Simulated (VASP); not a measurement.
VASP runs on MnSb (space group P6_3/mmc) share one base input (PBE GGA, plane waves, VASP's PBE PAW potentials (set 64)) and change the settings named in each case.

**POSCAR**
```
MnSb
1
    3.8859590000     0.0000000000     0.0000000000
   -1.9429800000     3.3653400000     0.0000000000
    0.0000000000     0.0000000000    13.1097740000
Mn Sb
4 4
Direct
  0.3333330000   0.6666670000   0.1250000000
  0.6666670000   0.3333330000   0.6250000000
  0.6666670000   0.3333330000   0.8750000000
  0.3333330000   0.6666670000   0.3750000000
  0.0000000000   0.0000000000   0.0000000000
  0.0000000000   0.0000000000   0.5000000000
  0.3333330000   0.6666670000   0.7500000000
  0.6666670000   0.3333330000   0.2500000000
```

### INCAR
```
LREAL = .False.
GGA = PE
ISIF = 2   ! forces and stress, cell fixed
PREC = Accurate
ENCUT = 300
MAGMOM = 4*4.0 4*0.0
SYSTEM = MnSb
LASPH = .True.   ! aspherical one-centre terms
LORBIT = 11   ! lm-projected
ALGO = Normal   ! blocked Davidson
LWAVE = .False.
LMAXMIX = 4
EDIFF = 1E-6
NELM = 100   ! most electronic steps
ISMEAR = 1
LCHARG = .False.
SIGMA = 0.136
ISPIN = 2   ! spin-polarised
```

File KPOINTS:
```
Automatic mesh
0
Gamma
4 4 1
0.5 0.5 0.5
```

POTCAR, in this order: Mn_pv Sb (PBE.64 set). Program: vasp_std.

```csv
change,E(σ→0) (eV/atom),pressure (GPa),largest force (eV/Å),moment (μB),−TS (eV)
base run,-6.4657,-0.33,0.201,14.81,-0.0163
ISYM = 0,-6.4657,-0.30,0.201,14.81,-0.0163
ENCUT = 525,-6.4632,-0.10,0.200,14.79,-0.0167
"KPOINTS 1×1×1 Γ-centred mesh shifted by (0.5, 0.5, 0.5)",-6.7708,-0.44,0.519,16.08,0.0296
"KPOINTS 8×8×2 Γ-centred mesh shifted by (0.5, 0.5, 0.5)",-6.4643,-0.46,0.244,14.68,-0.0002
"SIGMA = 0.3, KPOINTS 3×3×1 Γ-centred mesh shifted by (0.5, 0.5, 0.5)",-6.4494,-1.48,0.210,14.10,-0.0429
EDIFF = 1E-05,-6.4657,-0.29,0.201,14.81,-0.0163
"GGA = PS, IVDW = 10 (refused)",-,-,-,-,-
GGA = PS,[?],[?],[?],[?],[?]
```

Task: Complete the blanks.

Result: 
- GGA = PS, E(σ→0) (eV/atom): -6.9423
- GGA = PS, pressure (GPa): -4.16
- GGA = PS, largest force (eV/Å): 0.212
- GGA = PS, moment (μB): 14.75
- GGA = PS, −TS (eV): -0.0175

Energies of different potentials or functionals have different zeros. At this cut-off the stress carries a Pulay error, which pulls relaxed volumes low. The moments were started parallel, and other spin orders were not tried in this run.

The structure was generated: MnSb was put into an ordered model structure, which need not be its known phase. The cell was not relaxed at this level, forces remain on its atoms, and it may have been scaled.
